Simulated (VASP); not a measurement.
# LaPt2 (Fd-3m) in VASP: single point with r2SCAN

Aim: the single point of LaPt2 with r2SCAN.

Everything below comes from runs of VASP 6.6.1. Logs are shortened: lines on timing, memory, paths and dates and some standing lists are left out, and cuts for length are marked.

## Step 1: The cell of the first run

Symmetry: Fd-3m, No. 227, cubic system. Conventional cell: a = 7.823 Å, b = 7.823 Å, c = 7.823 Å, α = 90.00°, β = 90.00°, γ = 90.00°. Within 3.6 Å of Pt (site symmetry -3m) lie 6 Pt at 2.77 Å and 6 La at 3.24 Å. Within 4.3 Å of La (site symmetry -43m) lie 12 Pt at 3.24 Å and 4 La at 3.39 Å.

## Step 2: Single point, r2SCAN

Contents of POSCAR:

```
LaPt2
1.0
    0.0000000000      3.9113529701      3.9113529701
    3.9113529701      0.0000000000      3.9113529701
    3.9113529701      3.9113529701      0.0000000000
Pt La
4 2
Direct
    0.6250000000      0.6250000000      0.6250000000
    0.1250000000      0.6250000000      0.6250000000
    0.6250000000      0.6250000000      0.1250000000
    0.6250000000      0.1250000000      0.6250000000
    0.0000000000      0.0000000000      0.0000000000
    0.2500000000      0.2500000000      0.2500000000
```

Contents of INCAR.step1:

```
PREC = Accurate
ENCUT = 550
ISMEAR = -1
SIGMA = 0.1
LREAL = False
LASPH = True
NELM = 200
NBANDS = 40
GGA = PE
ALGO = Normal
EDIFF = 1E-5
LWAVE = True
LCHARG = False
GGA_COMPAT = False
LMAXMIX = 6
```

Contents of INCAR.step2:

```
PREC = Accurate
ENCUT = 550
EDIFF = 1E-6
ISMEAR = -1
SIGMA = 0.1
LREAL = False
LASPH = True
NELM = 200
ALGO = Normal
ISIF = 2
LWAVE = False
LCHARG = True
METAGGA = R2SCAN
LMIXTAU = True
LELF = True
LVHAR = True
NBANDS = 40
ISTART = 1
GGA_COMPAT = False
LMAXMIX = 6
```

Contents of KPOINTS:

```
Automatic mesh
0
Gamma
  7 7 7
```

Potentials or basis: VASP PAW PBE potentials, release 64 (Pt, La).

Started as:

```bash
> cat potpaw_PBE.64/Pt/POTCAR potpaw_PBE.64/La/POTCAR > POTCAR
> cp INCAR.step1 INCAR
> mpirun -np 1 vasp_std > vasp.out
> cp INCAR.step2 INCAR
> mpirun -np 1 vasp_std > vasp.out
```

OUTCAR:

```text
PREC = Accurate
   ENCUT = 550
   EDIFF = 1E-6
   ISMEAR = -1
   LREAL = False
   LASPH = True
   NELM = 200
   ISIF = 2
   METAGGA = R2SCAN
   ISTART = 1

 ion  position               nearest neighbor table
   1  0.625  0.625  0.625-   2 2.77   3 2.77   4 2.77   3 2.77   4 2.77   2 2.77   6 3.24   5 3.24
                             6 3.24   5 3.24   6 3.24   5 3.24
   2  0.125  0.625  0.625-   1 2.77   3 2.77   4 2.77   1 2.77   3 2.77   4 2.77   5 3.24   6 3.24
                             5 3.24   6 3.24   6 3.24   5 3.24
   3  0.625  0.625  0.125-   1 2.77   1 2.77   2 2.77   4 2.77   4 2.77   2 2.77   6 3.24   5 3.24
                             6 3.24   5 3.24   6 3.24   5 3.24
   4  0.625  0.125  0.625-   1 2.77   3 2.77   1 2.77   2 2.77   3 2.77   2 2.77   6 3.24   5 3.24
                             6 3.24   5 3.24   6 3.24   5 3.24
   5  0.000  0.000  0.000-   1 3.24   1 3.24   4 3.24   3 3.24   2 3.24   3 3.24   1 3.24   2 3.24
                             4 3.24   3 3.24   2 3.24   4 3.24   6 3.39   6 3.39   6 3.39   6 3.39
   6  0.250  0.250  0.250-   1 3.24   1 3.24   2 3.24   4 3.24   3 3.24   2 3.24   3 3.24   1 3.24
                             3 3.24   4 3.24   4 3.24   2 3.24   5 3.39   5 3.39   5 3.39   5 3.39

  LATTYP: Found a face centered cubic cell.
 ALAT       =     7.8227059402

  Lattice vectors:

 A1 = (   0.0000000000,   3.9113529701,   3.9113529701)
 A2 = (   3.9113529701,   0.0000000000,   3.9113529701)
 A3 = (   3.9113529701,   3.9113529701,   0.0000000000)

Analysis of symmetry for initial positions (statically):
=====================================================================
 Subroutine PRICEL returns:
 Original cell was already a primitive cell.

 Routine SETGRP: Setting up the symmetry group for a
 face centered cubic supercell.

 Subroutine GETGRP returns: Found 48 space group operations
 (whereof 24 operations were pure point group operations)
 out of a pool of 48 trial point group operations.

The static configuration has the point symmetry T_d .
 The point group associated with its full space group is O_h .

Analysis of symmetry for dynamics (positions and initial velocities):
=====================================================================
 Subroutine PRICEL returns:
 Original cell was already a primitive cell.

 Routine SETGRP: Setting up the symmetry group for a
 face centered cubic supercell.

 Subroutine GETGRP returns: Found 48 space group operations
 (whereof 24 operations were pure point group operations)
 out of a pool of 48 trial point group operations.

The dynamic configuration has the point symmetry T_d .
 The point group associated with its full space group is O_h .

 Subroutine INISYM returns: Found 48 space group operations
 (whereof 24 operations are pure point group operations),
 and found     1 'primitive' translations

----------------------------------------------------------------------------------------

                                     Primitive cell

  volume of cell :     119.6771

  direct lattice vectors                    reciprocal lattice vectors
     0.000000000  3.911352970  3.911352970    -0.127833004  0.127833004  0.127833004
     3.911352970  0.000000000  3.911352970     0.127833004 -0.127833004  0.127833004
     3.911352970  3.911352970  0.000000000     0.127833004  0.127833004 -0.127833004

  length of vectors
     5.531488418  5.531488418  5.531488418     0.221413258  0.221413258  0.221413258

  position of ions in fractional coordinates (direct lattice)
     0.625000000  0.625000000  0.625000000
     0.125000000  0.625000000  0.625000000
     0.625000000  0.625000000  0.125000000
     0.625000000  0.125000000  0.625000000
     0.000000000  0.000000000  0.000000000
     0.250000000  0.250000000  0.250000000

  ion indices of the primitive-cell ions
   primitive index   ion index
                 1           1
                 2           2
                 3           3
                 4           4
                 5           5
                 6           6

----------------------------------------------------------------------------------------

 KPOINTS: Automatic mesh

Automatic generation of k-mesh.
 Grid dimensions read from file:
 generate k-points for:    7    7    7

 Generating k-lattice:

  Cartesian coordinates                     Fractional coordinates (reciprocal lattice)
    -0.018261858  0.018261858  0.018261858     0.142857143  0.000000000  0.000000000
     0.018261858 -0.018261858  0.018261858     0.000000000  0.142857143  0.000000000
     0.018261858  0.018261858 -0.018261858     0.000000000  0.000000000  0.142857143

  Length of vectors
     0.031630465  0.031630465  0.031630465

  Shift w.r.t. Gamma in fractional coordinates (k-lattice)
     0.000000000  0.000000000  0.000000000

 Subroutine IBZKPT returns following result:
 ===========================================

 Found     20 irreducible k-points:

 Following reciprocal coordinates:
            Coordinates               Weight
  0.000000  0.000000  0.000000      1.000000
  0.142857  0.000000  0.000000      8.000000
  0.285714  0.000000  0.000000      8.000000
  0.428571  0.000000  0.000000      8.000000
  0.142857  0.142857  0.000000      6.000000
  0.285714  0.142857  0.000000     24.000000
[... 12 lines left out ...]
 -0.428571  0.428571  0.142857     24.000000
 -0.285714  0.428571  0.142857     24.000000
   k-points           NKPTS =     20   k-points in BZ     NKDIM =     20   number of bands    NBANDS=     40
   number of dos      NEDOS =    301   number of ions     NIONS =      6
   total plane-waves  NPLWV =  74088
   dimension x,y,z NGX =    42 NGY =   42 NGZ =   42
   dimension x,y,z NGXF=    84 NGYF=   84 NGZF=   84
   ions per type =               4   2
   NGX,Y,Z   is equivalent  to a cutoff of  12.62, 12.62, 12.62 a.u.
   NGXF,Y,Z  is equivalent  to a cutoff of  25.25, 25.25, 25.25 a.u.
 SYSTEM =  unknown system
   PREC   = accura    normal or accurate (medium, high low for compatibility)
   ISTART =      1    job   : 0-new  1-cont  2-samecut
   ICHARG =      0    charge: 1-file 2-atom 10-const
   ISPIN  =      1    spin polarized calculation?
   LNONCOLLINEAR =      F non collinear calculations
   LSORBIT =      F    spin-orbit coupling
   LASPH  =      T    aspherical Exc in radial PAW
   ENCUT  =  550.0 eV  40.42 Ry    6.36 a.u.  10.58 10.58 10.58*2*pi/ulx,y,z
   NELM   =    200;   NELMIN=  2; NELMDL=  0     # of ELM steps
   EDIFF  = 0.1E-05   stopping-criterion for ELM
   LREAL  =      F    real-space projection
[... 7 lines left out ...]
   TEBEG  =    0.0;   TEEND  =   0.0 temperature during run
   PSTRESS=    0.0 pullay stress
   NELECT =      62.0000    total number of electrons
   NUPDOWN=      -1.0000    fix difference up-down
   EMIN   =  10.00;   EMAX   =-10.00  energy-range for DOS
   EFERMI =   0.00;   METHOD = LEGACY
   ISMEAR =    -1;   SIGMA  =   0.10  broadening in eV -4-tet -1-fermi 0-gaus
   EFERMI_NEDOS =   21; number of points for ismear=-14 and -15
   IALGO  =     38    algorithm
   IMIX   =      4    mixing-type and parameters
     AMIX     =   0.40;   BMIX     =  1.00
     AMIX_MAG =   1.60;   BMIX_MAG =  1.00
  volume/ion in A,a.u.               =      19.95       134.60
  Fermi-wavevector in a.u.,A,eV,Ry     =   1.314826  2.484661 23.521320  1.728768
  Thomas-Fermi vector in A             =   2.445052
   LORBIT       =      0    0 simple, 1 ext, 2 COOP (PROOUT), +10 PAW based schemes
   METAGGA = R2SCAN    functional components
   LHFCALC =     F    Hartree Fock is set to
   AEXX    =    0.0000 exact exchange contribution
   IVDW    =     0    specifies the selected vdW correction
   LEPSILON=     F    determine dielectric tensor
   LRPA    =     F    only Hartree local field effects (RPA)
 non-spin polarized calculation
  energy-cutoff  :      550.00
  volume of cell :      119.68
 maximum number of plane-waves:      3531
   NGX = 21   NGY = 21   NGZ = 21

 number of electron      61.9999995 magnetization

 Free energy of the ion-electron system (eV)
  ---------------------------------------------------
  ext. energy  EPLUGINS =         0.00000000
  ---------------------------------------------------
  free energy    TOTEN  =      -272.54866417 eV

  energy without entropy =     -272.46839904  energy(sigma->0) =     -272.50853161

 E-fermi :  10.9084     XC(G=0): -12.9424

 val. band max:       10.8232058768   @ k =  -0.1429   0.1429   0.0000
 cond. band min:      10.9140002185   @ k =  -0.4286   0.4286   0.0000
 fundamental gap:      0.0907943417
 Fermi energy:        10.9083725323

 k-point     1 :       0.0000    0.0000    0.0000
  band No.  band energies     occupation
      1     -23.3067      2.00000
      2     -22.8958      2.00000
      3      -6.9743      2.00000
      4      -6.9743      2.00000
      5      -6.9743      2.00000
      6      -6.1227      2.00000
[... 32 lines left out ...]
     39      12.8790      0.00000
     40      12.8858      0.00000

 k-point     2 :       0.1429    0.0000    0.0000
  band No.  band energies     occupation
      1     -23.2914      2.00000
      2     -22.9116      2.00000
      3      -6.9883      2.00000
      4      -6.9883      2.00000
      5      -6.9669      2.00000
      6      -6.1466      2.00000
[... 32 lines left out ...]
     39      12.9364      0.00000
     40      13.0327      0.00000

 k-point     3 :       0.2857    0.0000    0.0000
  band No.  band energies     occupation
      1     -23.2517      2.00000
      2     -22.9522      2.00000
      3      -7.0172      2.00000
      4      -7.0172      2.00000
      5      -6.9916      2.00000
      6      -6.1461      2.00000
[... 32 lines left out ...]
     39      13.0536      0.00000
     40      13.0558      0.00000

 k-point     4 :       0.4286    0.0000    0.0000
  band No.  band energies     occupation
      1     -23.2100      2.00000
      2     -22.9945      2.00000
      3      -7.0477      2.00000
      4      -7.0381      2.00000
      5      -7.0381      2.00000
      6      -6.0966      2.00000
[... 32 lines left out ...]
     39      12.9087      0.00000
     40      13.1647      0.00000
[... 600 lines left out ...]
     39      13.0379      0.00000
     40      13.1026      0.00000

 k-point    19 :      -0.4286    0.4286    0.1429
  band No.  band energies     occupation
      1     -23.1430      2.00000
      2     -23.0621      2.00000
      3      -7.1871      2.00000
      4      -7.1562      2.00000
      5      -6.6413      2.00000
      6      -6.4757      2.00000
[... 32 lines left out ...]
     39      13.1135      0.00000
     40      13.1190      0.00000

 k-point    20 :      -0.2857    0.4286    0.1429
  band No.  band energies     occupation
      1     -23.1303      2.00000
      2     -23.0748      2.00000
      3      -7.2201      2.00000
      4      -7.1479      2.00000
      5      -6.6431      2.00000
      6      -6.4538      2.00000
[... 32 lines left out ...]
     39      13.0282      0.00000
     40      13.0993      0.00000

------------------------ aborting loop because EDIFF is reached ----------------------------------------

  FORCE on cell =-STRESS in cart. coord.  units (eV):
  Direction    XX          YY          ZZ          XY          YZ          ZX
  --------------------------------------------------------------------------------------
  -------------------------------------------------------------------------------------
  Total       -0.0128037     -0.0128037     -0.0128037      0.0000000     -0.0000000      0.0000000
  in kB       -0.1714100     -0.1714100     -0.1714100      0.0000000     -0.0000000      0.0000000
  external PRESSURE =      -0.1714100 kB  Pullay stress =       0.0000000 kB

 VOLUME and BASIS-vectors are now :
 -----------------------------------------------------------------------------
  energy-cutoff  :      550.00
  volume of cell :      119.68
      direct lattice vectors                 reciprocal lattice vectors
     0.000000000  3.911352970  3.911352970    -0.127833004  0.127833004  0.127833004
     3.911352970  0.000000000  3.911352970     0.127833004 -0.127833004  0.127833004
     3.911352970  3.911352970  0.000000000     0.127833004  0.127833004 -0.127833004

 POSITION                                       TOTAL-FORCE (eV/Angst)
 -----------------------------------------------------------------------------------
      4.88919      4.88919      4.88919        -0.000000     -0.000000      0.000000
      4.88919      2.93351      2.93351        -0.000000     -0.000000      0.000000
      2.93351      2.93351      4.88919        -0.000000     -0.000000     -0.000000
      2.93351      4.88919      2.93351        -0.000000     -0.000000      0.000000
      0.00000      0.00000      0.00000        -0.000000     -0.000000     -0.000000
      1.95568      1.95568      1.95568         0.000000      0.000000      0.000000
 -----------------------------------------------------------------------------------
    total drift:                               -0.000000      0.000000      0.000000

  FREE ENERGIE OF THE ION-ELECTRON SYSTEM (eV)
  ---------------------------------------------------
  free  energy   TOTEN  =      -272.5486641729 eV

  energy  without entropy=     -272.4683990420  energy(sigma->0) =     -272.50853161
```

Run time: 11 min. Hardware: 1 thread of Intel Xeon (Emerald Rapids), shared host; peak memory 0.35 GiB.

What came out:

```yaml
Free_energy: -272.5487 eV
Pressure: 0.0 GPa
Band_gap_on_the_k_mesh: zero (bands 31 and 32 overlap by 0.54 eV)
```

Levels at points of the mesh, in eV from the Fermi level:
| k point | band 29 | band 30 | band 31 | band 32 | band 33 | band 34 |
| --- | --- | --- | --- | --- | --- | --- |
| (0.00, 0.00, 0.00) | 0.01 | 0.01 | 0.01 | 0.17 | 0.17 | 0.17 |

Caveat: the PAW data sets were made with another functional, which shifts forces and pressure a little; spin-orbit coupling is left out, which moves the levels of the heavy elements.

The gap in the log of VASP goes by the Fermi energy; the results here count the filled bands.